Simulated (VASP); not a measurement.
# CoP2 (P-3m1) in VASP: relaxation of cell and atoms with PBEsol

Aim: the relaxation of cell and atoms of CoP2 with PBEsol.

Program: VASP 6.6.1. These are calculated values, not measurements. Logs are shortened: lines on timing, memory, paths and dates and some standing lists are left out, and cuts for length are marked.

## (1) The cell of the first run

The structure is trigonal, space group P-3m1 (No. 164). The conventional cell has a = 3.013 Å, b = 3.013 Å, c = 4.861 Å, α = 90.00°, β = 90.00°, γ = 120.00°. Co (site symmetry -3m) has 6 P at 2.13 Å within 2.8 Å. P (site symmetry 3m) has 3 Co at 2.13 Å within 2.8 Å.

## (2) Relaxation of cell and atoms, PBEsol, collinear spin, ferromagnetic start

INCAR reads:

```
SYSTEM = CoP2
PREC = Accurate
ENCUT = 600
EDIFF = 1E-7
ISMEAR = 0
SIGMA = 0.05
LREAL = .False.
LASPH = .True.
NELM = 150
ALGO = Normal
ISIF = 3
LWAVE = .False.
LCHARG = .False.
ISPIN = 2
MAGMOM = 1.5 0 0
LORBIT = 11
LMAXMIX = 4
GGA = PS
IBRION = 2
NSW = 80
EDIFFG = -0.01
```

KPOINTS reads:

```
regular mesh
0
Gamma
  12 12 6
  0 0 0
```

POSCAR reads:

```
CoP2
1.0
    3.0131674594      0.0000000000      0.0000000000
   -1.5065837297      2.6094795657      0.0000000000
    0.0000000000      0.0000000000      4.8608644863
Co P
1 2
Direct
    0.0000000000      0.0000000000      0.0000000000
    0.3333333333      0.6666666667      0.2520000000
    0.6666666667      0.3333333333      0.7480000000
```

Potentials or basis: VASP PAW PBE potentials, release 64 (Co, P).

The run is started by

```console
> cat potpaw_PBE.64/Co/POTCAR potpaw_PBE.64/P/POTCAR > POTCAR
> mpirun -np 1 vasp_std > vasp.out
```

OUTCAR:

```text
SYSTEM = CoP2
   PREC = Accurate
   ENCUT = 600
   EDIFF = 1E-7
   ISMEAR = 0
   LREAL = .False.
   LASPH = .True.
   NELM = 150
   ISIF = 3
   ISPIN = 2
   LORBIT = 11
   GGA = PS
   IBRION = 2
   NSW = 80
   EDIFFG = -0.01

 ion  position               nearest neighbor table
   1  0.000  0.000  0.000-   2 2.13   3 2.13   3 2.13   2 2.13   3 2.13   2 2.13
   2  0.333  0.667  0.252-   1 2.13   1 2.13   1 2.13
   3  0.667  0.333  0.748-   1 2.13   1 2.13   1 2.13

  LATTYP: Found a hexagonal cell.
 ALAT       =     3.0131674594
 C/A-ratio  =     1.6132075471

  Lattice vectors:

 A1 = (   3.0131674594,   0.0000000000,   0.0000000000)
 A2 = (  -1.5065837297,   2.6094795657,   0.0000000000)
 A3 = (   0.0000000000,   0.0000000000,   4.8608644863)

Analysis of symmetry for initial positions (statically):
=====================================================================
 Subroutine PRICEL returns:
 Original cell was already a primitive cell.

 Routine SETGRP: Setting up the symmetry group for a
 hexagonal supercell.

 Subroutine GETGRP returns: Found 12 space group operations
 (whereof 12 operations were pure point group operations)
 out of a pool of 24 trial point group operations.

The static configuration has the point symmetry D_3d.

Analysis of symmetry for dynamics (positions and initial velocities):
=====================================================================
 Subroutine PRICEL returns:
 Original cell was already a primitive cell.

 Routine SETGRP: Setting up the symmetry group for a
 hexagonal supercell.

 Subroutine GETGRP returns: Found 12 space group operations
 (whereof 12 operations were pure point group operations)
 out of a pool of 24 trial point group operations.

The dynamic configuration has the point symmetry D_3d.

Analysis of structural, dynamic, and magnetic symmetry:
=====================================================================
 Subroutine PRICEL returns:
 Original cell was already a primitive cell.

 Routine SETGRP: Setting up the symmetry group for a
 hexagonal supercell.

 Subroutine GETGRP returns: Found 12 space group operations
 (whereof 12 operations were pure point group operations)
 out of a pool of 24 trial point group operations.

The overall configuration has the point symmetry D_3d.

 Subroutine INISYM returns: Found 12 space group operations
 (whereof 12 operations are pure point group operations),
 and found     1 'primitive' translations

----------------------------------------------------------------------------------------

                                     Primitive cell

  volume of cell :      38.2200

  direct lattice vectors                    reciprocal lattice vectors
     3.013167459  0.000000000  0.000000000     0.331876676  0.191609088  0.000000000
    -1.506583730  2.609479566  0.000000000     0.000000000  0.383218176  0.000000000
     0.000000000  0.000000000  4.860864486     0.000000000  0.000000000  0.205724723

  length of vectors
     3.013167459  3.013167459  4.860864486     0.383218176  0.383218176  0.205724723

  position of ions in fractional coordinates (direct lattice)
     0.000000000  0.000000000  0.000000000
     0.333333333  0.666666667  0.252000000
     0.666666667  0.333333333  0.748000000

  ion indices of the primitive-cell ions
   primitive index   ion index
                 1           1
                 2           2
                 3           3

----------------------------------------------------------------------------------------

 KPOINTS: regular mesh

Automatic generation of k-mesh.
 Grid dimensions read from file:
 generate k-points for:   12   12    6

 Generating k-lattice:

  Cartesian coordinates                     Fractional coordinates (reciprocal lattice)
     0.027656390  0.015967424  0.000000000     0.083333333  0.000000000  0.000000000
     0.000000000  0.031934848  0.000000000     0.000000000  0.083333333  0.000000000
     0.000000000  0.000000000  0.034287454     0.000000000  0.000000000  0.166666667

  Length of vectors
     0.031934848  0.031934848  0.034287454

  Shift w.r.t. Gamma in fractional coordinates (k-lattice)
     0.000000000  0.000000000  0.000000000

[... 41 lines left out ...]
   PREC   = accura    normal or accurate (medium, high low for compatibility)
   ISTART =      0    job   : 0-new  1-cont  2-samecut
   ICHARG =      2    charge: 1-file 2-atom 10-const
   ISPIN  =      2    spin polarized calculation?
   LNONCOLLINEAR =      F non collinear calculations
   LSORBIT =      F    spin-orbit coupling
   LASPH  =      T    aspherical Exc in radial PAW
   ENCUT  =  600.0 eV  44.10 Ry    6.64 a.u.   6.02  6.02  9.71*2*pi/ulx,y,z
   NELM   =    150;   NELMIN=  2; NELMDL= -5     # of ELM steps
   EDIFF  = 0.1E-06   stopping-criterion for ELM
   LREAL  =      F    real-space projection
   EDIFFG = -.1E-01   stopping-criterion for IOM
   NSW    =     80    number of steps for IOM
   IBRION =      2    ionic relax: 0-MD 1-quasi-New 2-CG
   NFREE  =      1    steps in history (QN), initial steepest desc. (CG)
   ISIF   =      3    stress and relaxation
   ISYM   =      2    0-nonsym 1-usesym 2-fastsym
   POTIM  = 0.5000    time-step for ionic-motion
   TEBEG  =    0.0;   TEEND  =   0.0 temperature during run
   PSTRESS=    0.0 pullay stress
   NELECT =      19.0000    total number of electrons
   NUPDOWN=      -1.0000    fix difference up-down
   EMIN   =  10.00;   EMAX   =-10.00  energy-range for DOS
   EFERMI =   0.00;   METHOD = LEGACY
   ISMEAR =     0;   SIGMA  =   0.05  broadening in eV -4-tet -1-fermi 0-gaus
   EFERMI_NEDOS =   21; number of points for ismear=-14 and -15
   IALGO  =     38    algorithm
   IMIX   =      4    mixing-type and parameters
     AMIX     =   0.40;   BMIX     =  1.00
     AMIX_MAG =   1.60;   BMIX_MAG =  1.00
  volume/ion in A,a.u.               =      12.74        85.97
  Fermi-wavevector in a.u.,A,eV,Ry     =   1.296868  2.450725 22.883188  1.681867
  Thomas-Fermi vector in A             =   2.428297
   LORBIT       =     11    0 simple, 1 ext, 2 COOP (PROOUT), +10 PAW based schemes
   GGA     = PS    functional components
   LHFCALC =     F    Hartree Fock is set to
   AEXX    =    0.0000 exact exchange contribution
   IVDW    =     0    specifies the selected vdW correction
   LEPSILON=     F    determine dielectric tensor
   LRPA    =     F    only Hartree local field effects (RPA)
 conjugate gradient relaxation of ions
 spin polarized calculation
 Gauss-broadening in eV      SIGMA  =   0.05
  energy-cutoff  :      600.00
  volume of cell :       38.22
 maximum number of plane-waves:      1308
   NGX = 13   NGY = 13   NGZ = 19

--------------------------------------- Ionic step        1  -------------------------------------------

 number of electron      19.0000009 magnetization       0.0005440

 number of electron      19.0000009 magnetization      -0.0000028

 Free energy of the ion-electron system (eV)
  ---------------------------------------------------
  ext. energy  EPLUGINS =         0.00000000
  ---------------------------------------------------
  free energy    TOTEN  =       -19.22303990 eV

  energy without entropy =      -19.22172222  energy(sigma->0) =      -19.22238106

------------------------ aborting loop because EDIFF is reached ----------------------------------------

  FORCE on cell =-STRESS in cart. coord.  units (eV):
  Direction    XX          YY          ZZ          XY          YZ          ZX
  --------------------------------------------------------------------------------------
  -------------------------------------------------------------------------------------
  Total        5.6639588      5.6639588      2.4518115      0.0000000     -0.0000000     -0.0000000
  in kB      237.4324032    237.4324032    102.7796112      0.0000000     -0.0000000     -0.0000000
  external PRESSURE =     192.5481392 kB  Pullay stress =       0.0000000 kB
[... 96 lines left out ...]
  FREE ENERGIE OF THE ION-ELECTRON SYSTEM (eV)
  ---------------------------------------------------
  free  energy   TOTEN  =       -19.6043483359 eV

  energy  without entropy=      -19.6010560738  energy(sigma->0) =      -19.60270220

 E-fermi :   9.1353     XC(G=0): -11.8945

 val. band max:        9.1176495215   @ k =  -0.0833   0.4167   0.3333
 cond. band min:       9.1388417028   @ k =   0.2500   0.0833   0.3333
 fundamental gap:      0.0211921813
 Fermi energy:         9.1353129971

 spin component 1

 k-point     1 :       0.0000    0.0000    0.0000
  band No.  band energies     occupation
      1      -5.2973      1.00000
      2      -0.6086      1.00000
      3       2.0132      1.00000
      4       5.8266      1.00000
      5       5.8266      1.00000
      6       7.3748      1.00000
      7       7.3748      1.00000
      8       7.9063      1.00000
      9      12.1799      0.00000
     10      12.1799      0.00000
     11      12.7626      0.00000
     12      12.7626      0.00000
[... 793 lines left out ...]
      3       3.3165      1.00000
      4       5.5450      1.00000
      5       5.9243      1.00000
      6       6.8507      1.00000
      7       7.2977      1.00000
      8       7.7607      1.00000
      9       9.4507      0.00000
     10      11.1982      0.00000
     11      12.4323      0.00000
     12      12.7709      0.00000
     13      12.9965      0.00000
     14      16.0259      0.00000

 [... further k-points ...]

[... ionic steps 4 to 15 ...]

--------------------------------------- Ionic step       16  -------------------------------------------

 number of electron      19.0000009 magnetization       0.0000001

 number of electron      19.0000009 magnetization      -0.0000003
[... 75 lines left out ...]
 number of electron      19.0000009 magnetization      -0.0000003

 number of electron      19.0000009 magnetization       0.0000002

 Free energy of the ion-electron system (eV)
  ---------------------------------------------------
  ext. energy  EPLUGINS =         0.00000000
  ---------------------------------------------------
  free energy    TOTEN  =       -20.01583211 eV

  energy without entropy =      -20.01361608  energy(sigma->0) =      -20.01472409

 E-fermi :  10.8762     XC(G=0): -12.4740

 val. band max:       10.8642116818   @ k =   0.0833   0.0833   0.1667
 cond. band min:      10.8791057515   @ k =  -0.0833   0.3333   0.1667
 fundamental gap:      0.0148940697
 Fermi energy:        10.8762333726

 spin component 1

 k-point     1 :       0.0000    0.0000    0.0000
  band No.  band energies     occupation
      1      -5.0851      1.00000
      2       1.0814      1.00000
      3       3.1529      1.00000
      4       8.0080      1.00000
      5       8.0080      1.00000
      6       9.2756      1.00000
      7       9.2756      1.00000
      8       9.3686      1.00000
      9      13.4178      0.00000
     10      13.4178      0.00000
     11      14.3954      0.00000
     12      14.3954      0.00000
[... 835 lines left out ...]
  FREE ENERGIE OF THE ION-ELECTRON SYSTEM (eV)
  ---------------------------------------------------
  free  energy   TOTEN  =       -20.0158321066 eV

  energy  without entropy=      -20.0136160807  energy(sigma->0) =      -20.01472409

 reached required accuracy - stopping structural energy minimisation

 total charge

# of ion       s       p       d       tot
------------------------------------------
    1        0.467   0.605   7.571   8.643
    2        1.058   1.354   0.000   2.413
    3        1.058   1.354   0.000   2.413
--------------------------------------------------
tot          2.584   3.313   7.571  13.469

 magnetization (x)

# of ion       s       p       d       tot
------------------------------------------
    1       -0.000  -0.000  -0.000  -0.000
    2        0.000  -0.000   0.000  -0.000
    3        0.000  -0.000   0.000  -0.000
--------------------------------------------------
tot         -0.000  -0.000  -0.000  -0.000
```

Wall time 14 min (1 thread of Intel Xeon Platinum 8488C (Sapphire Rapids), shared host); peak memory 0.27 GiB.

Results:

* Free energy: -20.0158 eV
* Relaxed volume: 12.08 Å³/atom
* Relaxed cell: a = 3.014 Å, b = 3.014 Å, c = 4.607 Å, α = 90.00°, β = 90.00°, γ = 120.00°
* Space group after relaxing (to 0.1 Å): P-3m1 (No. 164)
* Energy gained by relaxing: 264.3 meV/atom
* Ionic steps: 18
* Pressure after relaxing: 0.0 GPa
* Net moment: 0.00 μB per cell
* Valence electrons inside the program's atomic spheres: Co 8.64; P 2.41

The path:
```tsv
step	energy change (eV)	largest force (eV/Å)	pressure (GPa)	volume (Å³)
1	0.0000	2.8038	19.25	38.22
2	0.0782	0.6512	-21.26	47.29
3	-0.3813	0.7347	-5.50	42.08
4	-0.3818	0.7844	-4.92	41.95
5	-0.5271	0.8597	-4.09	40.46
6	-0.6426	0.4871	6.51	36.05
7	-0.6782	0.6852	1.28	37.58
8	-0.6798	0.6611	2.22	37.25
9	-0.7522	0.0060	-2.36	37.12
10	-0.7529	0.2014	-2.98	37.09
11	-0.7685	0.4399	2.62	35.44
12	-0.7771	0.3752	0.31	36.06
13	-0.7923	0.0763	-0.13	36.22
14	-0.7926	0.0319	-0.19	36.25
15	-0.7926	0.0264	-0.20	36.25
16	-0.7927	0.0163	0.45	36.16
17	-0.7927	0.0038	0.16	36.21
18	-0.7928	0.0010	0.05	36.25
```

Final structure:
```
Co P
1.0
     3.01412    0.00000    0.00000
    -1.50706    2.61030    0.00000
     0.00000    0.00000    4.60721
Co P
1 2
Direct
  0.00000 0.00000 0.00000
  0.33333 0.66667 0.31406
  0.66667 0.33333 0.68594
```

Levels at points of the mesh, in eV from the Fermi level:
Spin up:
```tsv
k point	band 5	band 6	band 7	band 8	band 9	band 10	band 11	band 12	band 13	band 14
(0.00, 0.00, 0.00)	-2.87	-1.60	-1.60	-1.51	2.54	2.54	3.52	3.52	6.04	6.78
(0.50, 0.00, 0.00)	-3.52	-2.75	-2.75	-1.76	-1.24	-0.74	0.49	1.35	4.79	5.48
(0.00, 0.00, 0.50)	-2.78	-2.40	-1.65	-1.65	1.60	1.60	3.45	5.33	5.33	7.06
(0.50, 0.00, 0.50)	-3.49	-3.22	-2.20	-0.75	-0.14	0.88	1.50	1.56	4.45	5.09
```
Spin down:
| k point | band 5 | band 6 | band 7 | band 8 | band 9 | band 10 | band 11 | band 12 | band 13 | band 14 |
| --- | --- | --- | --- | --- | --- | --- | --- | --- | --- | --- |
| (0.00, 0.00, 0.00) | -2.87 | -1.60 | -1.60 | -1.51 | 2.54 | 2.54 | 3.52 | 3.52 | 6.04 | 6.78 |
| (0.50, 0.00, 0.00) | -3.52 | -2.75 | -2.75 | -1.76 | -1.24 | -0.74 | 0.49 | 1.35 | 4.79 | 5.48 |
| (0.00, 0.00, 0.50) | -2.78 | -2.40 | -1.65 | -1.65 | 1.60 | 1.60 | 3.45 | 5.33 | 5.33 | 7.06 |
| (0.50, 0.00, 0.50) | -3.49 | -3.22 | -2.20 | -0.75 | -0.14 | 0.88 | 1.50 | 1.56 | 4.45 | 5.09 |

Caveat: the PAW data sets were made with another functional, which shifts forces and pressure a little.
